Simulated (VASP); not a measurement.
A convergence study with VASP on ZrS2 (atoms displaced from the space group 164 structure): one setting is varied, all else stays as given below, so the limit is that of these other settings. The cell's lengths are 1 % over those of the tabulated start and one atom is moved, so it is off equilibrium.

```
CELL_PARAMETERS angstrom
      1.84830    -3.20135     0.00000
      1.84830     3.20135     0.00000
      0.00000     0.00000     5.87820
ATOMIC_POSITIONS crystal
  Zr 0.00000 0.00000 0.00000
  S  0.33333 0.66667 0.25000
  S  0.68306 0.34973 0.75000
```

Calculation: PBE GGA, VASP's PBE PAW potentials (set 64) (plane waves; VASP). The tightest run used: 1000 eV cut-off, 8×8×4 Γ-centred mesh, Gaussian smearing of 0.050 eV, potentials Zr_sv S.

Question: The settings run are ENCUT = 150; ENCUT = 200; ENCUT = 250; ENCUT = 300; ENCUT = 350; ENCUT = 400; ENCUT = 450; ENCUT = 500; ENCUT = 550; ENCUT = 600; ENCUT = 650; ENCUT = 700; ENCUT = 750; ENCUT = 800; ENCUT = 850; ENCUT = 1000. From which on does the stress (every component) stay within 0.5 GPa of the tightest run?

Answer: From ENCUT = 300 on: it is off by 0.37 there and by no more than 0.5 in any finer run, while ENCUT = 250 is off by 1.03.
```tsv
setting	E (eV/atom)	pressure (GPa)	largest force (eV/Å)	plane waves	difference judged (GPa)
ENCUT = 150	-6.8633	-62.64	0.772	300	61.72
ENCUT = 200	-7.0775	-10.69	0.315	458	9.57
ENCUT = 250	-7.1230	-2.15	0.395	640	1.03
ENCUT = 300	-7.1278	-1.51	0.397	840	0.37
ENCUT = 350	-7.1292	-1.38	0.406	1085	0.22
ENCUT = 400	-7.1300	-1.24	0.410	1282	0.08
ENCUT = 450	-7.1301	-1.21	0.411	1534	0.04
ENCUT = 500	-7.1302	-1.22	0.412	1798	0.05
ENCUT = 550	-7.1302	-1.21	0.412	2052	0.05
ENCUT = 600	-7.1303	-1.19	0.412	2388	0.03
ENCUT = 650	-7.1303	-1.18	0.412	2647	0.01
ENCUT = 700	-7.1303	-1.17	0.412	2942	0.01
ENCUT = 750	-7.1303	-1.18	0.412	3265	0.01
ENCUT = 800	-7.1303	-1.18	0.412	3604	0.02
ENCUT = 850	-7.1303	-1.17	0.412	3933	0.01
ENCUT = 1000	-7.1303	-1.17	0.412	5047	0.00
```

Left out are rungs that failed or repeat a setting and relaxations that didn't move; long series are thinned to 24 rows.

The compound is ZrS2 in the 1T layered structure. The cell was not relaxed at this level, it is distorted from the ideal structure.
